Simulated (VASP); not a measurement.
Computed with LDA (Ceperley-Alder, Perdew-Zunger), VASP's LDA PAW potentials (set 64) (plane waves; VASP).

VASP input:

### INCAR
```
SYSTEM = PtS2
PREC = Accurate
ENCUT = 500
EDIFF = 1E-6
NELM = 100
ALGO = Normal
LREAL = .FALSE.
LASPH = .TRUE.
ISMEAR = 1
SIGMA = 0.1
LMAXMIX = 6
LWAVE = .FALSE.
LCHARG = .FALSE.
IBRION = 2
ISIF = 3
NSW = 40
EDIFFG = -0.02
PSTRESS = 450
```

### KPOINTS
```
kpoints
0
G
  10 10 8
```

POSCAR:
```
PtS2
1
    1.6908170168    -2.9285816466     0.0000000000
    1.6908170168     2.9285816466    -0.0000000000
   -0.0000000000     0.0000000000     3.8577577757
Pt S
1 2
Direct
  0.0000000000   0.0000000000   0.0000000000
  0.3333330000   0.6666670000   0.3044780958
  0.6666670000   0.3333330000   0.6955219042
```

POTCAR, in this order: Pt S (LDA.64 set). Program: vasp_std.

Unless said otherwise, spin-orbit coupling is left out, though it shifts the bands of the heavy elements here.

**Question.** What does the run give for the energy per atom (σ→0, without the pressure-volume term) and band gap (on the k-mesh)?

**Answer.** 
```yaml
energy per atom (σ→0): -5.686 eV/atom
band gap (on the k-mesh): none (metal, semimetal or under 0.01 eV)
```

**OSZICAR**
```
...
DAV:   8    -0.170591257945E+02    0.45922E-01   -0.64521E-02  3555   0.279E+00    0.108E+00
DAV:   9    -0.170569487876E+02    0.21770E-02   -0.11341E-02  3443   0.102E+00    0.152E-01
DAV:  10    -0.170569193250E+02    0.29463E-04   -0.91267E-04  3576   0.279E-01    0.160E-01
DAV:  11    -0.170569314220E+02   -0.12097E-04   -0.54955E-05  3744   0.726E-02    0.570E-02
DAV:  12    -0.170569222750E+02    0.91470E-05   -0.76593E-05  3401   0.859E-02    0.190E-02
DAV:  13    -0.170569210011E+02    0.12739E-05   -0.50977E-06  3114   0.226E-02    0.823E-03
DAV:  14    -0.170569208715E+02    0.12960E-06   -0.10919E-06  1879   0.665E-03
   1 F= -.63263994E+01 E0= -.63263894E+01  d E =-.632640E+01
```

The compound is PtS2 in the 1T layered structure. It was relaxed first under an external pressure of 45 GPa. With PSTRESS set, F and E0 in the last line of OSZICAR include the pressure-volume term, while the energies in the DAV lines don't.
